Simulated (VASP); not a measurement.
Crystal: HfZnN.

```
Hf Zn N
1.0
     3.81692    0.00000    0.00000
    -1.90846    3.30555    0.00000
     0.00000    0.00000    8.26841
Hf Zn N
2 2 2
Direct
  0.33333 0.66667 0.25000
  0.66667 0.33333 0.75000
  0.00000 0.00000 0.00000
  0.00000 0.00000 0.50000
  0.33333 0.66667 0.75000
  0.66667 0.33333 0.25000
```

The cell was built by a generator and needn't be a form met in nature.

The cell isn't the ideal one: species swapped into the BaZnGe type (P6_3/mmc, No. 194).

```yaml
Program: VASP 6.6.1
Task: relaxation of cell and atoms
Functional: PBE
Potentials_or_basis: VASP PAW PBE potentials, release 64 (Hf_pv, Zn, N)
Cutoff: 600 eV
k_mesh: 6 × 6 × 2
Occupations: gaussian, width 0.1 eV
Spin: no spin polarisation
```

At the start: pressure -11.1 GPa; volume 17.39 Å³/atom.

Problem. Where does the relaxation end?

Solution. Over 9 steps the energy falls by 310.9 meV/atom and the volume is 18.06 Å³/atom (+3.8 %); space group P6_3/mmc (No. 194, to 0.05 Å).

Step by step:
```csv
step,energy change (eV),largest force (eV/Å),pressure (GPa),volume (Å³)
1,0.0000,0.0000,-11.09,104.32
2,-0.6036,0.0000,23.47,86.60
3,-1.0127,0.0000,6.89,92.79
4,-1.5798,0.0000,6.81,97.12
5,-1.6901,0.0000,8.58,100.97
6,-1.7020,0.0000,-6.26,117.19
7,-1.8632,0.0000,0.06,108.85
8,-1.8632,0.0000,0.21,108.69
9,-1.8654,0.0000,0.08,108.34
```

Final structure:
```
CELL_PARAMETERS angstrom
3.52199 0.00000 0.00000
-1.76100 3.05013 0.00000
0.00000 0.00000 10.08486
ATOMIC_POSITIONS crystal
Hf 0.33333 0.66667 0.25000
Hf 0.66667 0.33333 0.75000
Zn 0.00000 0.00000 0.00000
Zn 0.00000 0.00000 0.50000
N 0.33333 0.66667 0.75000
N 0.66667 0.33333 0.25000
```

Caveat: the k mesh is coarse (spacing up to 0.38 Å⁻¹), so the values aren't converged.

Cost: the PBE cell relaxation behind this (6 atoms in its input) needed 4.7 min of wall time on one MPI rank of AMD EPYC 9R45 (Zen 5). Command: `mpirun -np 1 vasp_std > vasp.out`. The host was shared, so the time is rough.
